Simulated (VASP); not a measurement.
# Ag3SF (antiperovskite type (invented)) (Pm-3m) in VASP: single point with PBEsol

Aim: the single point of Ag3SF (antiperovskite type (invented)) with PBEsol.

Program: VASP 6.6.1. These are calculated values, not measurements. Logs are shortened: lines on timing, memory, paths and dates and some standing lists are left out, and cuts for length are marked.

## Step 1: The cell of the first run

The structure is cubic, space group Pm-3m (No. 221). The conventional cell has a = 4.620 Å, b = 4.620 Å, c = 4.620 Å, α = 90.00°, β = 90.00°, γ = 90.00°. F (site symmetry m-3m) has 12 Ag at 3.27 Å and 8 S at 4.00 Å within 4.3 Å. Within 3.1 Å of S (site symmetry m-3m) lie 6 Ag at 2.31 Å. Within 3.1 Å of Ag (site symmetry 4/mmm) lie 2 S at 2.31 Å.

## Step 2: Single point, PBEsol (strain hydro of -0.005)

INCAR

```
PREC     = Accurate       # precision mode
ENCUT    = 520            # plane-wave cutoff, eV
EDIFF    = 1E-6           # SCF threshold, eV
ISMEAR   = 0              # smearing method
SIGMA    = 0.01           # smearing width, eV
LREAL    = False          # projectors in reciprocal space
LASPH    = True           # aspherical terms in the spheres
NELM     = 100            # most SCF steps
ALGO     = Normal         # electronic algorithm
ISIF     = 2              # what is computed and relaxed
LWAVE    = False          # write WAVECAR
LCHARG   = False          # write CHGCAR
GGA      = PS             # functional
NBANDS   = 31             # bands
```

KPOINTS

```
Automatic mesh
0
Gamma
  4 4 4
```

POSCAR

```
Ag3SF
1.0
    4.6202021717      0.0000000000      0.0000000000
    0.0000000000      4.6202021717      0.0000000000
    0.0000000000      0.0000000000      4.6202021717
F S Ag
1 1 3
Direct
    0.0000000000      0.0000000000      0.0000000000
    0.5000000000      0.5000000000      0.5000000000
    0.5000000000      0.5000000000      0.0000000000
    0.5000000000      0.0000000000      0.5000000000
    0.0000000000      0.5000000000      0.5000000000
```

Potentials or basis: VASP PAW PBE potentials, release 64 (F, S, Ag).

Run with:

```sh
cat potpaw_PBE.64/F/POTCAR potpaw_PBE.64/S/POTCAR potpaw_PBE.64/Ag/POTCAR > POTCAR
mpirun -np 1 vasp_std > vasp.out
```

OUTCAR:

```text
PREC = Accurate
   ENCUT = 520
   EDIFF = 1E-6
   ISMEAR = 0
   LREAL = False
   LASPH = True
   NELM = 100
   ISIF = 2
   GGA = PS

 ion  position               nearest neighbor table
   1  0.000  0.000  0.000-
   2  0.500  0.500  0.500-   3 2.31   4 2.31   5 2.31   3 2.31   4 2.31   5 2.31
   3  0.500  0.500  0.000-   2 2.31   2 2.31   5 3.27   4 3.27   4 3.27   5 3.27   4 3.27   4 3.27
                             5 3.27   5 3.27
   4  0.500  0.000  0.500-   2 2.31   2 2.31   5 3.27   3 3.27   3 3.27   3 3.27   5 3.27   3 3.27
                             5 3.27   5 3.27
   5  0.000  0.500  0.500-   2 2.31   2 2.31   4 3.27   3 3.27   4 3.27   3 3.27   3 3.27   4 3.27
                             3 3.27   4 3.27

  LATTYP: Found a simple cubic cell.
 ALAT       =     4.6202021717

  Lattice vectors:

 A1 = (   4.6202021717,   0.0000000000,   0.0000000000)
 A2 = (   0.0000000000,   4.6202021717,   0.0000000000)
 A3 = (   0.0000000000,   0.0000000000,   4.6202021717)

Analysis of symmetry for initial positions (statically):
=====================================================================
 Subroutine PRICEL returns:
 Original cell was already a primitive cell.

 Routine SETGRP: Setting up the symmetry group for a
 simple cubic supercell.

 Subroutine GETGRP returns: Found 48 space group operations
 (whereof 48 operations were pure point group operations)
 out of a pool of 48 trial point group operations.

The static configuration has the point symmetry O_h .

Analysis of symmetry for dynamics (positions and initial velocities):
=====================================================================
 Subroutine PRICEL returns:
 Original cell was already a primitive cell.

 Routine SETGRP: Setting up the symmetry group for a
 simple cubic supercell.

 Subroutine GETGRP returns: Found 48 space group operations
 (whereof 48 operations were pure point group operations)
 out of a pool of 48 trial point group operations.

The dynamic configuration has the point symmetry O_h .

 Subroutine INISYM returns: Found 48 space group operations
 (whereof 48 operations are pure point group operations),
 and found     1 'primitive' translations

----------------------------------------------------------------------------------------

                                     Primitive cell

  volume of cell :      98.6241

  direct lattice vectors                    reciprocal lattice vectors
     4.620202172  0.000000000  0.000000000     0.216440745  0.000000000  0.000000000
     0.000000000  4.620202172  0.000000000     0.000000000  0.216440745  0.000000000
     0.000000000  0.000000000  4.620202172     0.000000000  0.000000000  0.216440745

  length of vectors
     4.620202172  4.620202172  4.620202172     0.216440745  0.216440745  0.216440745

  position of ions in fractional coordinates (direct lattice)
     0.000000000  0.000000000  0.000000000
     0.500000000  0.500000000  0.500000000
     0.500000000  0.500000000  0.000000000
     0.500000000  0.000000000  0.500000000
     0.000000000  0.500000000  0.500000000

  ion indices of the primitive-cell ions
   primitive index   ion index
                 1           1
                 2           2
                 3           3
                 4           4
                 5           5

----------------------------------------------------------------------------------------

 KPOINTS: Automatic mesh

Automatic generation of k-mesh.
 Grid dimensions read from file:
 generate k-points for:    4    4    4

 Generating k-lattice:

  Cartesian coordinates                     Fractional coordinates (reciprocal lattice)
     0.054110186  0.000000000  0.000000000     0.250000000  0.000000000  0.000000000
     0.000000000  0.054110186  0.000000000     0.000000000  0.250000000  0.000000000
     0.000000000  0.000000000  0.054110186     0.000000000  0.000000000  0.250000000

  Length of vectors
     0.054110186  0.054110186  0.054110186

  Shift w.r.t. Gamma in fractional coordinates (k-lattice)
     0.000000000  0.000000000  0.000000000

 Subroutine IBZKPT returns following result:
 ===========================================

 Found     10 irreducible k-points:

 Following reciprocal coordinates:
            Coordinates               Weight
  0.000000  0.000000  0.000000      1.000000
  0.250000  0.000000  0.000000      6.000000
  0.500000  0.000000  0.000000      3.000000
  0.250000  0.250000  0.000000     12.000000
  0.500000  0.250000  0.000000     12.000000
  0.500000  0.500000  0.000000      3.000000
  0.250000  0.250000  0.250000      8.000000
  0.500000  0.250000  0.250000     12.000000
  0.500000  0.500000  0.250000      6.000000
  0.500000  0.500000  0.500000      1.000000
   k-points           NKPTS =     10   k-points in BZ     NKDIM =     10   number of bands    NBANDS=     31
   number of dos      NEDOS =    301   number of ions     NIONS =      5
   total plane-waves  NPLWV =  46656
   dimension x,y,z NGX =    36 NGY =   36 NGZ =   36
   dimension x,y,z NGXF=    72 NGYF=   72 NGZF=   72
   ions per type =               1   1   3
   NGX,Y,Z   is equivalent  to a cutoff of  12.95, 12.95, 12.95 a.u.
   NGXF,Y,Z  is equivalent  to a cutoff of  25.91, 25.91, 25.91 a.u.
 SYSTEM =  unknown system
   PREC   = accura    normal or accurate (medium, high low for compatibility)
   ISTART =      0    job   : 0-new  1-cont  2-samecut
   ICHARG =      2    charge: 1-file 2-atom 10-const
   ISPIN  =      1    spin polarized calculation?
   LNONCOLLINEAR =      F non collinear calculations
   LSORBIT =      F    spin-orbit coupling
   LASPH  =      T    aspherical Exc in radial PAW
   ENCUT  =  520.0 eV  38.22 Ry    6.18 a.u.   8.59  8.59  8.59*2*pi/ulx,y,z
   NELM   =    100;   NELMIN=  2; NELMDL= -5     # of ELM steps
   EDIFF  = 0.1E-05   stopping-criterion for ELM
   LREAL  =      F    real-space projection
[... 7 lines left out ...]
   TEBEG  =    0.0;   TEEND  =   0.0 temperature during run
   PSTRESS=    0.0 pullay stress
   NELECT =      46.0000    total number of electrons
   NUPDOWN=      -1.0000    fix difference up-down
   EMIN   =  10.00;   EMAX   =-10.00  energy-range for DOS
   EFERMI =   0.00;   METHOD = LEGACY
   ISMEAR =     0;   SIGMA  =   0.01  broadening in eV -4-tet -1-fermi 0-gaus
   EFERMI_NEDOS =   21; number of points for ismear=-14 and -15
   IALGO  =     38    algorithm
   IMIX   =      4    mixing-type and parameters
     AMIX     =   0.40;   BMIX     =  1.00
     AMIX_MAG =   1.60;   BMIX_MAG =  1.00
  volume/ion in A,a.u.               =      19.72       133.11
  Fermi-wavevector in a.u.,A,eV,Ry     =   1.269599  2.399194 21.930970  1.611881
  Thomas-Fermi vector in A             =   2.402631
   LORBIT       =      0    0 simple, 1 ext, 2 COOP (PROOUT), +10 PAW based schemes
   GGA     = PS    functional components
   LHFCALC =     F    Hartree Fock is set to
   AEXX    =    0.0000 exact exchange contribution
   IVDW    =     0    specifies the selected vdW correction
   LEPSILON=     F    determine dielectric tensor
   LRPA    =     F    only Hartree local field effects (RPA)
 non-spin polarized calculation
 Gauss-broadening in eV      SIGMA  =   0.01
  energy-cutoff  :      520.00
  volume of cell :       98.62
 maximum number of plane-waves:      2680
 NGX is ok and might be reduce to    36
   NGX = 17   NGY = 17   NGZ = 17

 number of electron      46.0000001 magnetization

 Free energy of the ion-electron system (eV)
  ---------------------------------------------------
  ext. energy  EPLUGINS =         0.00000000
  ---------------------------------------------------
  free energy    TOTEN  =       -17.19690747 eV

  energy without entropy =      -17.19690747  energy(sigma->0) =      -17.19690747

 E-fermi :   3.3032     XC(G=0): -10.1993

 val. band max:        3.2216538423   @ k =   0.5000   0.5000   0.0000
 cond. band min:       4.9328692891   @ k =   0.0000   0.0000   0.0000
 fundamental gap:      1.7112154468
 Fermi energy:         3.3032399880

 k-point     1 :       0.0000    0.0000    0.0000
  band No.  band energies     occupation
      1     -15.8851      2.00000
      2     -11.3147      2.00000
      3      -1.1489      2.00000
      4      -1.1489      2.00000
      5      -1.1489      2.00000
      6      -0.6556      2.00000
[... 23 lines left out ...]
     30      13.2270      0.00000
     31      13.2270      0.00000

 k-point     2 :       0.2500    0.0000    0.0000
  band No.  band energies     occupation
      1     -15.8831      2.00000
      2     -11.1476      2.00000
      3      -2.6046      2.00000
      4      -1.5111      2.00000
      5      -1.5111      2.00000
      6      -1.1202      2.00000
[... 23 lines left out ...]
     30      11.6226      0.00000
     31      12.0207      0.00000

 k-point     3 :       0.5000    0.0000    0.0000
  band No.  band energies     occupation
      1     -15.8805      2.00000
      2     -10.9628      2.00000
      3      -3.5593      2.00000
      4      -1.7386      2.00000
      5      -1.7386      2.00000
      6      -1.0901      2.00000
[... 23 lines left out ...]
     30      11.6434      0.00000
     31      11.6434      0.00000

 k-point     4 :       0.2500    0.2500    0.0000
  band No.  band energies     occupation
      1     -15.8810      2.00000
      2     -10.9732      2.00000
      3      -2.8859      2.00000
      4      -2.7006      2.00000
      5      -1.8608      2.00000
      6      -0.8450      2.00000
[... 159 lines left out ...]
     30      12.7303      0.00000
     31      13.9143      0.00000

 k-point     9 :       0.5000    0.5000    0.2500
  band No.  band energies     occupation
      1     -15.8764      2.00000
      2     -10.3696      2.00000
      3      -3.9387      2.00000
      4      -3.9387      2.00000
      5      -3.2236      2.00000
      6      -0.2771      2.00000
[... 23 lines left out ...]
     30      12.5268      0.00000
     31      12.5705      0.00000

 k-point    10 :       0.5000    0.5000    0.5000
  band No.  band energies     occupation
      1     -15.8752      2.00000
      2     -10.1375      2.00000
      3      -4.0429      2.00000
      4      -4.0429      2.00000
      5      -4.0429      2.00000
      6      -0.2114      2.00000
[... 23 lines left out ...]
     30      12.1347      0.00000
     31      12.4608      0.00000

------------------------ aborting loop because EDIFF is reached ----------------------------------------

  FORCE on cell =-STRESS in cart. coord.  units (eV):
  Direction    XX          YY          ZZ          XY          YZ          ZX
  --------------------------------------------------------------------------------------
  -------------------------------------------------------------------------------------
  Total        0.8256286      0.8256286      0.8256286      0.0000000      0.0000000     -0.0000000
  in kB       13.4125807     13.4125807     13.4125807      0.0000000      0.0000000     -0.0000000
  external PRESSURE =      13.4125807 kB  Pullay stress =       0.0000000 kB

 VOLUME and BASIS-vectors are now :
 -----------------------------------------------------------------------------
  energy-cutoff  :      520.00
  volume of cell :       98.62
      direct lattice vectors                 reciprocal lattice vectors
     4.620202172  0.000000000  0.000000000     0.216440745  0.000000000  0.000000000
     0.000000000  4.620202172  0.000000000     0.000000000  0.216440745  0.000000000
     0.000000000  0.000000000  4.620202172     0.000000000  0.000000000  0.216440745

 POSITION                                       TOTAL-FORCE (eV/Angst)
 -----------------------------------------------------------------------------------
      0.00000      0.00000      0.00000         0.000000      0.000000      0.000000
      2.31010      2.31010      2.31010         0.000000      0.000000      0.000000
      2.31010      2.31010      0.00000         0.000000      0.000000      0.000000
      2.31010      0.00000      2.31010         0.000000      0.000000      0.000000
      0.00000      2.31010      2.31010         0.000000      0.000000      0.000000
 -----------------------------------------------------------------------------------
    total drift:                                0.000000      0.000000      0.000000

  FREE ENERGIE OF THE ION-ELECTRON SYSTEM (eV)
  ---------------------------------------------------
  free  energy   TOTEN  =       -17.1969074661 eV

  energy  without entropy=      -17.1969074661  energy(sigma->0) =      -17.19690747
```

Wall time 22 s (1 thread of Intel Xeon Platinum 8259CL at 2.50GHz (Skylake/Cascade Lake), shared host); peak memory 0.21 GiB.

What came out:

* Free energy: -17.1969 eV
* Pressure: 1.3 GPa
* Band gap on the k mesh: 1.71 eV (least direct gap 2.41 eV)

Caveat: the cell differs from its parent crystal (strain hydro of -0.005); the PAW data sets were made with another functional, which shifts forces and pressure a little. A k mesh can miss the band edges.
